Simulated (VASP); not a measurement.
Data:

```xyz
5
Lattice="6.2377 0.0000 0.0000 0.0000 6.2377 0.0000 0.0000 0.0000 6.2377" Properties=species:S:1:pos:R:3 pbc="T T T"
Cs     0.0000     0.0000     0.0000
Sn     3.1188     3.1188     3.1188
I      3.1188     0.0000     3.1188
I      0.0000     3.1188     3.1188
I      3.1188     3.1188     0.0000
```

These are PW91 GGA, VASP's PBE PAW potentials (set 64) (plane waves; VASP) values and carry that method's errors. Run with 520 eV cut-off, 4×4×4 Γ-centred mesh, tetrahedra with Blöchl corrections, potentials Cs_sv Sn_d I.

Unless said otherwise, spin-orbit coupling is left out, though it shifts the bands of the heavy elements here.

Problem. Tabulate the total density of states (states/eV per cell) against energy (eV; zero at the valence-band maximum or, without a gap, the Fermi level).

Solution. 
(E (eV), DOS (states/eV)): (-9.96, 0.00); (-9.66, 0.00); (-9.25, 0.00); (-8.95, 0.00); (-8.54, 0.00); (-8.24, 0.15); (-7.83, 1.46); (-7.53, 2.26); (-7.13, 1.33); (-6.82, 0.41); (-6.42, 0.04); (-6.11, 0.00); (-5.71, 0.00); (-5.40, 0.00); (-5.00, 0.00); (-4.70, 0.00); (-4.29, 3.16); (-3.99, 2.88); (-3.58, 4.49); (-3.28, 5.43); (-2.87, 3.44); (-2.57, 10.0); (-2.16, 12.8); (-1.86, 6.17); (-1.46, 2.05); (-1.15, 1.14); (-0.75, 0.34); (-0.44, 0.09); (-0.04, 0.00); (0.27, 0.00); (0.67, 0.93); (0.97, 1.36); (1.38, 1.38); (1.68, 1.36); (2.09, 1.34); (2.39, 1.91); (2.80, 3.50)The table stops at 2.80 eV because only four empty bands were computed, so the density of states higher up would miss states.
The points are too sparse to show one sharp peak: three filled, nearly flat bands lie between -9.25 and -8.95 eV.
Within 2 eV below the valence-band maximum the largest weight inside VASP's projection spheres is I p.

The compound is CsSnI3 in the cubic perovskite structure, the ideal cubic form; the compound distorts at low or room temperature. The cell was not fully relaxed: a pressure of 0.5 GPa remains, so its lattice constant is not the equilibrium one at this level.
